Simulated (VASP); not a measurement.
A VASP calculation is set up with these files.

### KPOINTS
```
Automatic mesh
0
gamma
  11 11 8
0 0 0
```

**INCAR**
```
ALGO  =  Normal
EDIFF  =  1E-6
EDIFFG  =  -0.02
ENCUT  =  520
GGA  =  PE
IBRION  =  2
ISIF  =  3
ISMEAR  =  1
LASPH  =  .True.
LCHARG  =  .False.
LREAL  =  .False.
LWAVE  =  .False.
NELM  =  100
NSW  =  60
PREC  =  Accurate
SIGMA  =  0.1
SYSTEM  =  AlB2
```

### POSCAR
```
AlB2
1.0
  1.4993123574  -2.5968847193   0.0000000000
  1.4993123574   2.5968847193   0.0000000000
  0.0000000000   0.0000000000   3.3123893913
Al B
1 2
direct
  0.0000000000   1.0000000000   0.0000000000
  0.3333330000   0.6666670000   0.5000000000
  0.6666670000   0.3333330000   0.5000000000
```

POTCAR, in this order: Al B (PBE.64 set). Program: vasp_std.

Question: Translate this PBE calculation to Quantum ESPRESSO's pw.x.

Answer: One equivalent input (not run):
```
&CONTROL
  calculation = 'vc-relax'
  pseudo_dir = './pseudo'
  outdir = './out'
  tprnfor = .true.
  tstress = .true.
  nstep = 60
  forc_conv_thr = 0.00078
/
&SYSTEM
  ibrav = 0
  nat = 3
  ntyp = 2
  ecutwfc = 76
  occupations = 'smearing'
  smearing = 'methfessel-paxton'
  degauss = 0.00735
  input_dft = 'pbe'
/
&ELECTRONS
  conv_thr = 7.3e-08
  electron_maxstep = 100
/
&IONS
/
&CELL
/
ATOMIC_SPECIES
  Al 26.982 Al.upf
  B 10.810 B.upf
CELL_PARAMETERS angstrom
     1.4993124   -2.5968847   -0.0000000
     1.4993124    2.5968847   -0.0000000
    -0.0000000    0.0000000    3.3123894
ATOMIC_POSITIONS crystal
  Al   0.0000000  1.0000000  0.0000000
  B    0.3333330  0.6666670  0.5000000
  B    0.6666670  0.3333330  0.5000000
K_POINTS automatic
  11 11 8 0 0 0
```
What does not carry over: the potentials are each code's own (VASP's PAW set, PseudoDojo norm-conserving files in pw.x), so ENCUT and ecutwfc are chosen apart and not converted; conv_thr bounds pw.x's estimated SCF error, while EDIFF bounds the energy change between steps; forc_conv_thr acts on force components and is met together with etot_conv_thr.

The compound is AlB2 in the AlB2 type structure. This run relaxes it. Symmetry was kept, so distortions that lower it aren't found. The start is the result of an earlier pass.
